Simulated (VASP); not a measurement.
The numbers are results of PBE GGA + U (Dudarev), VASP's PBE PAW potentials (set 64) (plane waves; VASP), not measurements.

Input for VASP

POSCAR:
```
VO2
1
    4.5039030004     0.0000000000     0.0000000000
   -0.0000000000     4.5039030004     0.0000000000
    0.0000000000     0.0000000000     3.0359663331
V O
2 4
Direct
  0.0000000000   0.0000000000   1.0000000000
  0.5000000000   0.5000000000   0.5000000000
  0.2995658216   0.2995658216   1.0000000000
  0.7004341784   0.7004341784   0.0000000000
  0.2004341784   0.7995658216   0.5000000000
  0.7995658216   0.2004341784   0.5000000000
```

### INCAR
```
ALGO = Normal
EDIFF = 1E-6
EDIFFG = -0.02
ENCUT = 520
GGA = PE
IBRION = 2
ISIF = 3
ISMEAR = 1
ISPIN = 2
LASPH = .True.
LCHARG = .False.
LDAU = .True.
LDAUJ = 0 0
LDAUL = 2 -1
LDAUPRINT = 1
LDAUTYPE = 2
LDAUU = 3.25 0
LMAXMIX = 4
LORBIT = 10
LREAL = .False.
LWAVE = .False.
NELM = 100
NSW = 60
PREC = Accurate
SIGMA = 0.1
SYSTEM = VO2
```

### KPOINTS
```
Automatic mesh
0
Gamma
6 6 9
0 0 0
```

POTCAR, in this order: V_sv O (PBE.64 set). Program: vasp_std. The INCAR's line for the spin-polarised start is left out here.

Output of the run:

OUTCAR:
```
 ion  position               nearest neighbor table
   1  0.000  0.000  0.000-   3 1.91   4 1.91   5 1.98   6 1.98   5 1.98   6 1.98
   2  0.500  0.500  0.500-   5 1.91   6 1.91   3 1.98   4 1.98   3 1.98   4 1.98
   3  0.300  0.300  0.000-   1 1.91   2 1.98   2 1.98
   4  0.700  0.700  0.000-   1 1.91   2 1.98   2 1.98
   5  0.200  0.800  0.500-   2 1.91   1 1.98   1 1.98
   6  0.800  0.200  0.500-   2 1.91   1 1.98   1 1.98
  LATTYP: Found a simple tetragonal cell.
 ALAT       =     4.5039030004
 C/A-ratio  =     0.6740745378
 Subroutine PRICEL returns:
 Original cell was already a primitive cell.
 Subroutine GETGRP returns: Found 16 space group operations
The static configuration has the point symmetry D_2h.
 The point group associated with its full space group is D_4h.
The dynamic configuration has the point symmetry D_2h.
The overall configuration has the point symmetry D_2h.
 Subroutine INISYM returns: Found 16 space group operations
 Subroutine IBZKPT returns following result:
 Found     50 irreducible k-points:

 Following reciprocal coordinates:
            Coordinates               Weight
  0.000000  0.000000  0.000000      1.000000
  0.166667  0.000000  0.000000      4.000000
  0.333333  0.000000  0.000000      4.000000
  0.500000  0.000000  0.000000      2.000000
  0.166667  0.166667  0.000000      4.000000
  0.333333  0.166667  0.000000      8.000000
  0.500000  0.166667  0.000000      4.000000
  0.333333  0.333333  0.000000      4.000000
  0.500000  0.333333  0.000000      4.000000
  0.500000  0.500000  0.000000      1.000000
  0.000000  0.000000  0.111111      2.000000
  0.166667  0.000000  0.111111      8.000000
  0.333333  0.000000  0.111111      8.000000
  0.500000  0.000000  0.111111      4.000000
  0.166667  0.166667  0.111111      8.000000
  0.333333  0.166667  0.111111     16.000000
  0.500000  0.166667  0.111111      8.000000
  0.333333  0.333333  0.111111      8.000000
  0.500000  0.333333  0.111111      8.000000
  0.500000  0.500000  0.111111      2.000000
  0.000000  0.000000  0.222222      2.000000
  0.166667  0.000000  0.222222      8.000000
  0.333333  0.000000  0.222222      8.000000
  0.500000  0.000000  0.222222      4.000000
  0.166667  0.166667  0.222222      8.000000
  0.333333  0.166667  0.222222     16.000000
  0.500000  0.166667  0.222222      8.000000
  0.333333  0.333333  0.222222      8.000000
  0.500000  0.333333  0.222222      8.000000
  0.500000  0.500000  0.222222      2.000000
  0.000000  0.000000  0.333333      2.000000
  0.166667  0.000000  0.333333      8.000000
  0.333333  0.000000  0.333333      8.000000
  0.500000  0.000000  0.333333      4.000000
  0.166667  0.166667  0.333333      8.000000
  0.333333  0.166667  0.333333     16.000000
  0.500000  0.166667  0.333333      8.000000
  0.333333  0.333333  0.333333      8.000000
  0.500000  0.333333  0.333333      8.000000
  0.500000  0.500000  0.333333      2.000000
   k-points           NKPTS =     50   k-points in BZ     NKDIM =     50   number of bands    NBANDS=     31
   number of dos      NEDOS =    301   number of ions     NIONS =      6
   total plane-waves  NPLWV =  31104
   dimension x,y,z NGX =    36 NGY =   36 NGZ =   24
   dimension x,y,z NGXF=    72 NGYF=   72 NGZF=   48
   ions per type =               2   4
   PREC   = accura    normal or accurate (medium, high low for compatibility)
   ISTART =      0    job   : 0-new  1-cont  2-samecut
   ICHARG =      2    charge: 1-file 2-atom 10-const
   ISPIN  =      2    spin polarized calculation?
   LNONCOLLINEAR =      F non collinear calculations
   LSORBIT =      F    spin-orbit coupling
...
```

File OSZICAR:
```
       N       E                     dE             d eps       ncg     rms          rms(c)
DAV:   1     0.659353407517E+03    0.65935E+03   -0.27914E+04  6224   0.174E+03
DAV:   2     0.803874435707E+01   -0.65131E+03   -0.62574E+03  6809   0.534E+02
DAV:   3    -0.623722174508E+02   -0.70411E+02   -0.69451E+02  7889   0.166E+02
DAV:   4    -0.639226520333E+02   -0.15504E+01   -0.15337E+01  7121   0.255E+01
DAV:   5    -0.639443674594E+02   -0.21715E-01   -0.21694E-01  7232   0.318E+00    0.432E+01
DAV:   6    -0.495117870115E+02    0.14433E+02   -0.14528E+02  7064   0.898E+01    0.251E+01
DAV:   7    -0.478333799034E+02    0.16784E+01   -0.62794E+01  7868   0.656E+01    0.185E+01
DAV:   8    -0.466428344980E+02    0.11905E+01   -0.48996E+00  7854   0.190E+01    0.748E+00
DAV:   9    -0.465186492478E+02    0.12419E+00   -0.22481E+00  7893   0.112E+01    0.249E+00
DAV:  10    -0.465715166705E+02   -0.52867E-01   -0.17170E-01  7767   0.358E+00    0.117E+00
DAV:  11    -0.465843994555E+02   -0.12883E-01   -0.21841E-02  7307   0.112E+00    0.364E-01
DAV:  12    -0.465870140320E+02   -0.26146E-02   -0.27115E-03  7971   0.378E-01    0.149E-01
DAV:  13    -0.465871087977E+02   -0.94766E-04   -0.44869E-04  6767   0.141E-01    0.690E-02
DAV:  14    -0.465871453239E+02   -0.36526E-04   -0.13725E-04  7262   0.742E-02    0.243E-02
DAV:  15    -0.465871488216E+02   -0.34978E-05   -0.93511E-06  7183   0.265E-02    0.121E-02
DAV:  16    -0.465871487811E+02    0.40513E-07   -0.26614E-06  5866   0.138E-02
   1 F= -.46587149E+02 E0= -.46587428E+02  d E =-.465871E+02  mag=     1.9996
       N       E                     dE             d eps       ncg     rms          rms(c)
DAV:   1    -0.466004143810E+02   -0.13266E-01   -0.34841E-01  6200   0.603E+00    0.120E+00
DAV:   2    -0.465900912469E+02    0.10323E-01   -0.54005E-02  6456   0.239E+00    0.473E-01
DAV:   3    -0.465877844616E+02    0.23068E-02   -0.17474E-02  7018   0.981E-01    0.305E-01
DAV:   4    -0.465870558893E+02    0.72857E-03   -0.36766E-03  6569   0.593E-01    0.618E-02
DAV:   5    -0.465870295935E+02    0.26296E-04   -0.24164E-04  6870   0.132E-01    0.290E-02
DAV:   6    -0.465870259463E+02    0.36472E-05   -0.18276E-05  7803   0.353E-02    0.103E-02
DAV:   7    -0.465870256039E+02    0.34243E-06   -0.67133E-06  5603   0.170E-02
   2 F= -.46587026E+02 E0= -.46587320E+02  d E =0.123177E-03  mag=     1.9997
       N       E                     dE             d eps       ncg     rms          rms(c)
DAV:   1    -0.465915125214E+02   -0.44866E-02   -0.10657E-01  6200   0.333E+00    0.668E-01
DAV:   2    -0.465883835029E+02    0.31290E-02   -0.16782E-02  6528   0.133E+00    0.273E-01
DAV:   3    -0.465876334954E+02    0.75001E-03   -0.57030E-03  6892   0.564E-01    0.170E-01
DAV:   4    -0.465874114875E+02    0.22201E-03   -0.11307E-03  6493   0.328E-01    0.338E-02
DAV:   5    -0.465874081425E+02    0.33451E-05   -0.73777E-05  6975   0.702E-02    0.170E-02
DAV:   6    -0.465874088442E+02   -0.70178E-06   -0.55067E-06  7139   0.203E-02
   3 F= -.46587409E+02 E0= -.46587695E+02  d E =-.260063E-03  mag=     1.9997
```

OUTCAR:
```
------------------------ aborting loop because EDIFF is reached ----------------------------------------
  FORCE on cell =-STRESS in cart. coord.  units (eV):
  Direction    XX          YY          ZZ          XY          YZ          ZX
  --------------------------------------------------------------------------------------
  Total       -0.0139170     -0.0139170     -0.0597779     -0.0000000      0.0000000      0.0000000
  in kB       -0.3611994     -0.3611994     -1.5514708     -0.0000000      0.0000000      0.0000000
  external PRESSURE =      -0.7579565 kB  Pullay stress =       0.0000000 kB
  volume of cell :       61.73
      direct lattice vectors                 reciprocal lattice vectors
     4.507671403  0.000000000  0.000000000     0.221844032  0.000000000  0.000000000
    -0.000000000  4.507671403  0.000000000    -0.000000000  0.221844032  0.000000000
     0.000000000  0.000000000  3.038107834     0.000000000  0.000000000  0.329152240
  FREE ENERGIE OF THE ION-ELECTRON SYSTEM (eV)
  ---------------------------------------------------
  free  energy   TOTEN  =       -46.5874088442 eV

  energy  without entropy=      -46.5882672964  energy(sigma->0) =      -46.58769499

 total charge

# of ion       s       p       d       tot
------------------------------------------
    1        2.278   6.316   2.725  11.318
    2        2.278   6.316   2.725  11.318
    3        1.569   3.485   0.000   5.054
    4        1.569   3.485   0.000   5.054
    5        1.569   3.485   0.000   5.054
    6        1.569   3.485   0.000   5.054
--------------------------------------------------
tot         10.830  26.570   5.450  42.850

 magnetization (x)

# of ion       s       p       d       tot
------------------------------------------
    1        0.014   0.013   1.050   1.077
    2        0.014   0.013   1.050   1.077
    3       -0.002  -0.050   0.000  -0.052
    4       -0.002  -0.050   0.000  -0.052
    5       -0.002  -0.050   0.000  -0.052
    6       -0.002  -0.050   0.000  -0.052
--------------------------------------------------
tot          0.021  -0.176   2.100   1.945

 reached required accuracy - stopping structural energy minimisation
```
(Selected blocks of OUTCAR.)

File CONTCAR:
```
VO2
   1.00000000000000
     4.5076714034074534    0.0000000000000000    0.0000000000000000
    -0.0000000000000000    4.5076714034074534    0.0000000000000000
     0.0000000000000000    0.0000000000000000    3.0381078343823824
  V               O
     2     4
Direct
     0.0000000000000000    1.0000000000000000    0.0000000000000000
     0.5000000000000000    0.5000000000000000    0.5000000000000000
     0.2995294594958834    0.2995294594958834    0.0000000000000000
     0.7004705405041165    0.7004705405041165    0.0000000000000000
     0.2004705405041166    0.7995294594958835    0.5000000000000000
     0.7995294594958835    0.2004705405041166    0.5000000000000000
```

The run has a spin-polarised start. Other spin orders were not tried in this run.

The structure comes from a computed database's VO2 entry (P4_2/mnm); how it stands against other phases isn't given here. This run relaxes it. Symmetry was kept, so distortions that lower it aren't found. The start is the result of an earlier pass. A gapless solution with U can be a metastable orbital state.
